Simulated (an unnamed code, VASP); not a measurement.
# TePtSe (1T-PtSeTe monolayer): VASP beside the unnamed code

One calculation is typed for both programs; each brings its own data sets. How far apart do they land? Of the first pair: The structure shown is the start of the unnamed-code relaxation below; VASP solves that cell, so the two are compared at the walk's first step.

Calculated with the unnamed code; plane waves, with VASP 6.6.1 beside it; PBE with D3(BJ).

## 1. The starting structure

The cell holds 3 atoms: 1 Te, 1 Pt and 1 Se. Its edges and angles: a = 3.885 Å, b = 3.885 Å, c = 35.632 Å, α = 90.0°, β = 90.0°, γ = 120.0°. Vacuum lies along c.

## 2. The unnamed code: relaxation, PBE with D3(BJ)

The unnamed code runs on its PAW soft_1 files.

The two programs are compared at the cell with which this relaxation starts, whose forces are those of its first step.

Contents of input.yaml:

```yaml
crystal:
  lattice:
    - [3.885, 0.0, 0.0]
    - [-1.9425, 3.3645086937, 0.0]
    - [0.0, 0.0, 35.6323254803]
  atoms:
    - { symbol: Te, position: [0.6666666667, 0.3333333333, 0.467272337] }
    - { symbol: Pt, position: [0.0, 0.0, 0.5054884005] }
    - { symbol: Se, position: [0.3333333333, 0.6666666667, 0.532727663] }
  periodic: [true, true, false]
kpoints:
  mp_grid: { grid: [12, 12, 1] }
hamiltonian:
  xc: pbe
  dispersion: d3bj
  pseudopotentials: { kind: paw, paw: { folder: soft_1 } }
scf:
  occupations: { method: fermi_dirac, width: 0.05 }
  convergence: { dr2_threshold: 1.0e-09 }
relax:
  f_tol: 0.004
  max_steps: 90
  cell: {}
output:
  write_potential: true
  write_density: true
  volumetric_format: npy
```

Run with:

```sh
> dft run input.yaml --threads 2 --pin off --max-ram 3072MiB --backend cpu --events-out ev --progress --plain --runs-dir out
```

Numbers of over 12 decimals in the logs are rounded to 6 here.

What it wrote:

```text
Warning: relax.cell: scf.convergence.dr2_threshold = 1e-9 eV is looser than the 1.97256488693e-10 eV advised for a relaxation that steers and ends on the stress (1e-10 eV for each atom of the cell: 3, times the square of relax.cell.stress_2d_tol = 0.05 N/m over 12.3 Å (the atoms' height at the walk's start and 5 Å past either face), 4.054e-2 GPa, over a crystal's default 0.05). What an SCF threshold leaves in a stress goes as its square root, and in the free energy as the threshold itself, and one threshold admits the most on a small cell: [figures from the program's tests cut] Set scf.convergence.dr2_threshold to 1.97256488693e-10 eV or tighter. [rest of the remark cut]
Engine: dft, aarch64-unknown-linux-gnu
Pseudopotentials: kind: paw
Pseudopotential: Te, paw, valence charge 16, recommended cutoff 420 eV (normal), soft_1/Te.paw
Pseudopotential: Pt, paw, valence charge 18, recommended cutoff 420 eV (normal), soft_1/Pt.paw
Pseudopotential: Se, paw, valence charge 16, recommended cutoff 420 eV (normal), soft_1/Se.paw
Functional definition: PBE
  parameter kappa = 0.804
  parameter beta = 0.066725
  exchange = pbe_x(kappa = kappa, mu = beta*pi^2/3)
  correlation = pbe_c(beta = beta)
Crystal: 3 atoms, lattice volume = 465.754 Å³
Basis set: ecut = 420 eV, 9203 PW (Γ), exchange–correlation on 54×54×480 points (8 copies of the dense FFT grid, shifted against one another)
Bands: 30, of which v1, the nominal top of the filled ones, is band 25 counted from 1 (24 counted from 0)
Symmetry: 6 space group operations
Space group: P3m1 (ITA 156), of the structure as read, at distance tolerance 7.8e-5 Å
k-points: 19 of 144 (time reversal used)
Non-local potential: Te, projectors of the file, l = 0: 2, l = 1: 2, l = 2: 2, l = 3: 1
Non-local potential: Pt, projectors of the file, l = 0: 3, l = 1: 2, l = 2: 2, l = 3: 1
Non-local potential: Se, projectors of the file, l = 0: 2, l = 1: 2, l = 2: 3, l = 3: 1
PAW form: soft (Blöchl's): semilocal exchange-correlation on the pseudo side does not see the compensation charge
PAW one-centre angular grid: Te, 590 points (default); XC on 64 Gauss nodes
PAW one-centre angular grid: Pt, 590 points (default); XC on 64 Gauss nodes
PAW one-centre angular grid: Se, 590 points (default); XC on 64 Gauss nodes
Initial density: superposition of atomic densities (neutral atoms: chi_scale 0, normalization atom)
Initial wavefunctions: pseudopotential atomic-orbital guess
Functional: x = pbe(κ = 0.804, μ = 0.219515), c = pbe(β = 0.066725)
SCF iter   1: F=—  HF=-24975.996632 eV  |F-HF|=—  |Δ(HF+E_count)|=         —  Δρ=2.55e-2  dr2=3.45e0  ethr=3.10e-3  ⟨swp⟩=16.4  Hψ=4200  notcnv=0
preconditioner: auto → Resta (q_TF=auto, 1.881 Å⁻¹)  ε∞=1.8  [insulator: Δε(μ)=1.037 eV  Ē_g=9.203 eV  σ=0.050 eV  W_gap=1.00  n_scr=38 (ndim 8)  ℏωp=8.1 eV  f_vac=0.819  D(μ)=0.00/eV (n_scr^D=0)  ε∞_Penn≈1.8  vacuum switching on, ρ_ref=6.1e-3 e/Å³]
SCF iter   2: F=—  HF=-24975.870666 eV  |F-HF|=—  |Δ(HF+E_count)|=   1.26e-1  Δρ=1.62e-2  dr2=3.31e0  ethr=3.10e-3  ⟨swp⟩=5.0  Hψ=1651  notcnv=0  defer=4
preconditioner: auto → LDOS  [insulator: Δε(μ)=0.292 eV  Ē_g=9.427 eV  σ=0.050 eV  W_gap=0.89  n_scr=38 (ndim 8)  ℏωp=8.1 eV  f_vac=0.821  D(μ)=0.28/eV (n_scr^D=2)  ε∞_Penn≈1.7  β→1.0]
SCF iter   3: F=—  HF=-24975.396698 eV  |F-HF|=—  |Δ(HF+E_count)|=   4.74e-1  Δρ=4.62e-3  dr2=4.70e-1  ethr=3.10e-3  ⟨swp⟩=4.3  Hψ=1296  notcnv=0  defer=2
SCF iter   4: F=—  HF=-24975.365982 eV  |F-HF|=—  |Δ(HF+E_count)|=   3.07e-2  Δρ=3.28e-3  dr2=1.42e-1  ethr=9.41e-4  ⟨swp⟩=4.8  Hψ=1397  notcnv=0  defer=2
SCF iter   5: F=—  HF=-24975.351170 eV  |F-HF|=—  |Δ(HF+E_count)|=   1.48e-2  Δρ=1.25e-3  dr2=1.75e-2  ethr=2.84e-4  ⟨swp⟩=4.3  Hψ=996  notcnv=0  defer=2
SCF iter   6: F=—  HF=-24975.348928 eV  |F-HF|=—  |Δ(HF+E_count)|=   2.24e-3  Δρ=2.63e-4  dr2=7.53e-4  ethr=3.51e-5  ⟨swp⟩=3.1  Hψ=971  notcnv=0  defer=2
SCF iter   7: F=—  HF=-24975.348885 eV  |F-HF|=—  |Δ(HF+E_count)|=   4.32e-5  Δρ=5.52e-5  dr2=1.54e-5  ethr=1.51e-6  ⟨swp⟩=3.7  Hψ=1286  notcnv=0  defer=2
SCF iter   8: F=—  HF=-24975.348882 eV  |F-HF|=—  |Δ(HF+E_count)|=   2.87e-6  Δρ=1.57e-5  dr2=1.48e-6  ethr=3.09e-8  ⟨swp⟩=4.3  Hψ=1371  notcnv=0  defer=2
SCF iter   9: F=—  HF=-24975.348941 eV  |F-HF|=—  |Δ(HF+E_count)|=   5.86e-5  Δρ=4.39e-6  dr2=9.01e-8  ethr=2.96e-9  ⟨swp⟩=2.8  Hψ=1088  notcnv=0  defer=2
[...]
SCF iter   7: F=-24975.861363 eV  HF=-24975.861363 eV  |F-HF|=6.15e-10  |Δ(HF+E_count)|=   1.12e-9  Δρ=1.30e-7  dr2=8.34e-11  ethr=2.00e-12  ⟨swp⟩=11.7  Hψ=4171  notcnv=0
SCF 6 converged in 7 iterations: F = -24975.861363 eV  dr2 = 8.34e-11
relax step   6: F+E_penalty+E_count = -24975.86136324 eV  Δ(F+E_penalty+E_count) = -2.975e-5 eV  max|allowed force component| = 4.045e-5 eV/Å  Δτ_max = 0.0007 Å  P = +0.001 N/m  Ω = 456.529 Å³  energy of the carried Pulay correction = +4.291e-4 eV  fix = [c, alpha, beta]  reactions: c +0.000 N/m  (7 SCF iters, accepted)
Initial wavefunctions: pseudopotential atomic-orbital guess (no wavefunctions were taken with the density)
iter 1 solved again at ethr=2.02e-6 eV; its pass at ethr=3.10e-3 eV (dr2=1.01e-3 eV) is discarded
SCF iter   1: F=—  HF=-24975.860939 eV  |F-HF|=—  |Δ(HF+E_count)|=         —  Δρ=1.61e-5  dr2=2.98e-7  ethr=2.02e-6  ⟨swp⟩=6.1  Hψ=6295  notcnv=0
eigensolver tolerance schedule: the retry pair's looser diagonalisation over-reported the residual by 3392.57 of it (diagonalisation noise at an unbounded share of the residual, at the tolerance the schedule requests for it); recorded, not acted on — ethr = c·dr2/N_el stays at c = 1.0e-1
preconditioner: auto → Resta (q_TF=auto, 1.887 Å⁻¹)  ε∞=1.9  [insulator: Δε(μ)=0.964 eV  Ē_g=8.756 eV  σ=0.050 eV  W_gap=1.00  n_scr=26 (ndim 8)  ℏωp=8.2 eV  f_vac=0.812  D(μ)=0.00/eV (n_scr^D=0)  ε∞_Penn≈1.9  vacuum switching on, ρ_ref=5.6e-3 e/Å³]
SCF iter   2: F=—  HF=-24975.860994 eV  |F-HF|=—  |Δ(HF+E_count)|=   5.55e-5  Δρ=7.26e-6  dr2=8.63e-8  ethr=5.95e-10  ⟨swp⟩=5.1  Hψ=1797  notcnv=0
SCF iter   3: F=—  HF=-24975.860994 eV  |F-HF|=—  |Δ(HF+E_count)|=   4.41e-8  Δρ=4.01e-6  dr2=2.30e-7  ethr=1.73e-10  ⟨swp⟩=3.8  Hψ=1224  notcnv=0  recentre
SCF iter   4: F=—  HF=-24975.860994 eV  |F-HF|=—  |Δ(HF+E_count)|=   2.93e-9  Δρ=2.52e-6  dr2=1.20e-7  ethr=1.73e-10  ⟨swp⟩=2.5  Hψ=781  notcnv=0
SCF iter   5: F=—  HF=-24975.860994 eV  |F-HF|=—  |Δ(HF+E_count)|=   3.71e-9  Δρ=8.79e-7  dr2=4.19e-9  ethr=1.73e-10  ⟨swp⟩=2.2  Hψ=768  notcnv=0
iter 6 met the thresholds in force, and the SCF goes on: an eigenvalue changes by 1.11 meV, over its tolerance of 1.04 meV (output.eigenvalues, Limitations)
SCF iter   6: F=-24975.860994 eV  HF=-24975.860994 eV  |F-HF|=9.24e-10  |Δ(HF+E_count)|=  2.84e-10  Δρ=3.74e-7  dr2=2.08e-10  ethr=2.00e-12  ⟨swp⟩=15.7  Hψ=5083  notcnv=0
SCF iter   7: F=-24975.860994 eV  HF=-24975.860994 eV  |F-HF|=1.46e-10  |Δ(HF+E_count)|=   1.00e-9  Δρ=7.48e-8  dr2=1.56e-11  ethr=1.00e-12  ⟨swp⟩=8.6  Hψ=3749  notcnv=0
SCF 7 converged in 7 iterations: F = -24975.860994 eV  dr2 = 1.56e-11
relax step   7: F+E_penalty+E_count = -24975.86099418 eV  Δ(F+E_penalty+E_count) = +3.691e-4 eV  max|allowed force component| = 1.526e-4 eV/Å  Δτ_max = 0.0000 Å  P = -0.002 N/m  Ω = 456.529 Å³  fix = [c, alpha, beta]  reactions: c -0.000 N/m  stress off target by 2.15e-3 N/m on what of the cell is left free  SCF on the basis re-selected at this cell (its energy is not comparable with the rows above)  (7 SCF iters)
basis re-selected at this cell: Δ(F+E_penalty+E_count) = +3.691e-4 eV, ΔP = -0.003 N/m vs the last step (what re-selecting the basis moved, of the pressure what is left beyond the Pulay correction that the steps carried, after the strain that the cell walked since its last selection, with what the two solves' SCF thresholds leave and, on support functions, any second-order correction that the steps lacked; it is no m [...]
WARN: The output density's exchange-correlation potential varies sharply where the density is thin. Do not read a vacuum level from v_tot or v_xc, or from such a field of the output density. On a cell that repeats whose density bears no net charge and no dipole along the vacuum's axis use v_es (v_loc + v_h of the components); under efield.dipole_correction with no amplitude use v_es + v_field, which holds any externa [...]
SCF converged after 7 iterations
an eigenvalue changed by more than its tolerance at an iteration that met the thresholds in force, so the SCF went on 1 time: the last check found none over its tolerance
Free energy (F): -24975.860994 eV
Harris-Foulkes:  -24975.860994 eV  (|F-HF|=1.46e-10)
Internal energy: -24975.860984 eV  (E = F + TS)
E sigma→0 (E₀):  -24975.860989 eV
Entropy (-TS):   -0.000010 eV (-0.003 meV/atom)
Fermi energy:    -4.696386 eV
--- Per-component energies (eV) ---
  E_band       = -1720.188672
  E_kinetic    = 878.789918
  E_local      = -139132.453802  (includes V_loc(G=0)·N_el)
  E_nonlocal   = -84.663737
  E_hartree    = 68992.148482
  E_xc         = -439.534648
  E_vxc        = -463.170718  (∫ρ·V_xc dr)
  E_paw        = -16285.777810  (= ΣΔE_a)
  E_vpaw       = -902.987900  (= ΣTr[D̂ρ^β])
  E_aug_tail   = 0.000817  (compensation charges beyond the density's cutoff)
  E_ewald      = 61096.594184
  E_disp       = -0.964388  (pairwise vdW)
  E_smearing   = -0.000010  (= −TS)
  E_closure    = -0.000000  (closes the sum)
  Σ components = -24975.860994   (vs F -24975.860994, Δ=0.00e0)
--- Forces (eV/Å), atoms counted from 1 ---
  atom   1  Te    -0.00000000     0.00000000    -0.00010637
  atom   2  Pt     0.00000000     0.00000000    -0.00004585
  atom   3  Se    -0.00000000     0.00000000     0.00015284
  max |Σ_I F_I| component: 6.21e-7 eV/Å
--- 2D stress c σ (N/m, compression-positive) ---
       -0.002145      -0.000000      -0.000000
       -0.000000      -0.002145      -0.000000
       -0.000000      -0.000000      -0.000000
  P = ½ c Tr σ = -0.0021 N/m
--- Band table (eV; the first three rows and the last of 19) ---
  k-point 0: bands = [... 21 lower, -6.9367, -5.8147, -5.1556, -5.1556, -2.4558, -2.4558, -1.3505, -0.3918, ... 1 higher]
  k-point 1: bands = [... 21 lower, -7.0722, -5.7492, -5.3091, -5.1860, -2.9973, -2.5804, -1.1262, -0.2244, ... 1 higher]
  k-point 2: bands = [... 21 lower, -7.4251, -5.7763, -5.3969, -5.3389, -3.8736, -2.7985, -0.6905, 0.0943, ... 1 higher]
  k-point 18: bands = [... 21 lower, -8.1186, -7.5096, -6.6125, -6.4393, -4.1872, -3.4298, -0.2074, 1.5917, ... 1 higher]
  the weakly bound empty levels are not read free of the cell's end (no_gap_told)
--- Relaxed structure (6 steps of the walk, 6 accepted, 1 SCFs on fresh bases) ---
  F+E_penalty+E_count = -24975.86099418 eV   max|allowed force component| = 1.526e-4 eV/Å   (the final SCF, on the basis selected at the relaxed cell)
  cell:  # Å, volume = 456.5288 Å³
    - [3.846331, 0, 0]
    - [-1.923166, 3.331020, 0]
    - [0, 0, 35.6323254803]
  atoms:
    - { symbol: Te, position: [0.666667, 0.333333, 0.462905] }
    - { symbol: Pt, position: [-1.6897561507299573e-18, 0, 0.502999] }
    - { symbol: Se, position: [0.333333, 0.666667, 0.539584] }
```

Wall time 80 s (2 threads of Arm Neoverse V2, shared host); peak memory 0.74 GiB.

## 3. VASP: single point, PBE with D3(BJ), start cell, pair 1

The same cell, functional, mesh and smearing now go to VASP, with its own data sets.

Lines of VASP's logs that name or quote its potential files are left out.

Contents of INCAR:

```
SYSTEM = TePtSe
PREC = Accurate
ENCUT = 400
EDIFF = 1E-06
NELM = 120
ISMEAR = -1
SIGMA = 0.05
LREAL = .FALSE.
ALGO = Normal
GGA = PE
IVDW = 12
NBANDS = 17
LASPH = .TRUE.
LORBIT = 11
LWAVE = .FALSE.
LCHARG = .FALSE.
ISIF = 2
LDIPOL = .TRUE.
IDIPOL = 3
DIPOL = 0.5 0.5 0.502
LVHAR = .TRUE.
GGA_COMPAT = .FALSE.
EFERMI = MIDGAP
NELMDL = -8
```

Contents of POSCAR:

```
TePtSe
1.0
    3.8850000000      0.0000000000      0.0000000000
   -1.9425000000      3.3645090000      0.0000000000
    0.0000000000      0.0000000000     35.6323250000
Te Pt Se
1 1 1
Direct
    0.6666666667      0.3333333333      0.4672723433
    0.0000000000      1.0000000000      0.5054884013
    0.3333333334      0.6666666666      0.5327276567
```

Contents of KPOINTS:

```
Automatic mesh
0
Gamma
12 12 1
0 0 0
```

The projector-augmented-wave data sets are Te, Pt and Se (PBE family, release 64).

Run with:

```sh
> mpirun -np 1 vasp_std
```

What it wrote:

```text
[banner, memory and clock lines left out]
running    1 mpi-ranks, on    1 nodes
 distrk:  each k-point on    1 cores,    1 groups
 distr:  one band on    1 cores,    1 groups

 POSCAR found type information on POSCAR TePtSe
 POSCAR found :  3 types and       3 ions
 LDA part: xc-table for (Slater+PW92), standard interpolation
 POSCAR, INCAR and KPOINTS ok, starting setup
 FFT: planning ... GRIDC
 FFT: planning ... GRID_SOFT
 FFT: planning ... GRID
 WAVECAR not read
 entering main loop
       N       E                     dE             d eps       ncg     rms          rms(c)
DAV:   1     0.170027558430E+03    0.17003E+03   -0.54917E+03   646   0.703E+02
DAV:   2     0.731854173643E+01   -0.16271E+03   -0.15256E+03  1119   0.135E+02
DAV:   3    -0.136312681883E+02   -0.20950E+02   -0.20617E+02   849   0.663E+01
DAV:   4    -0.139907304100E+02   -0.35946E+00   -0.35891E+00   854   0.105E+01
DAV:   5    -0.139981596922E+02   -0.74293E-02   -0.74281E-02   993   0.147E+00
DAV:   6    -0.139982184908E+02   -0.58799E-04   -0.58797E-04   915   0.115E-01
DAV:   7    -0.139982198561E+02   -0.13653E-05   -0.13652E-05  1040   0.164E-02
DAV:   8    -0.139982198682E+02   -0.12155E-07   -0.12232E-07   707   0.154E-03    0.144E+01
DAV:   9    -0.134174334457E+02    0.58079E+00   -0.38769E+00   876   0.170E+01    0.898E+00
DAV:  10    -0.133605204288E+02    0.56913E-01   -0.12188E+00   833   0.102E+01    0.326E+00
DAV:  11    -0.132872884110E+02    0.73232E-01   -0.18472E-01   804   0.417E+00    0.618E-01
DAV:  12    -0.132855480685E+02    0.17403E-02   -0.31910E-02   870   0.124E+00    0.243E-01
DAV:  13    -0.132856962908E+02   -0.14822E-03   -0.13388E-03   872   0.244E-01    0.211E-01
DAV:  14    -0.132858364841E+02   -0.14019E-03   -0.77177E-04   849   0.139E-01    0.442E-02
[...]
DAV:  18    -0.132859060329E+02   -0.20932E-04   -0.17081E-06   660   0.699E-03    0.329E-03
DAV:  19    -0.132859261971E+02   -0.20164E-04   -0.13313E-06   665   0.501E-03    0.241E-03
DAV:  20    -0.132859402386E+02   -0.14041E-04   -0.75157E-07   641   0.270E-03    0.222E-03
DAV:  21    -0.132859474028E+02   -0.71642E-05   -0.27999E-07   678   0.181E-03    0.102E-03
DAV:  22    -0.132859517773E+02   -0.43745E-05   -0.12822E-07   660   0.105E-03    0.354E-04
DAV:  23    -0.132859536701E+02   -0.18929E-05   -0.32812E-08   680   0.569E-04    0.404E-04
DAV:  24    -0.132859548349E+02   -0.11648E-05   -0.20533E-08   655   0.392E-04    0.209E-04
DAV:  25    -0.132859556168E+02   -0.78182E-06   -0.17425E-08   643   0.347E-04
   1 F= -.14258472E+02 E0= -.14258327E+02  d E =-.289389E-03
```

(Part 1 of 2 ends here.)

[Lines on the potential files, build, host, timing and source positions are cut from VASP's logs without a mark.]

[Logs are printed without paths, hosts, clocks, repeated set-up lines and the standing remarks that a program may print on its own settings, such as how far it seeks lower states.]

[Hosts, paths, dates, database ids (printed as entryN), source tags and the programs' standing remarks are cut or masked in the printed files.]

[VASP runs that did not converge can be left out without a line of their own.]
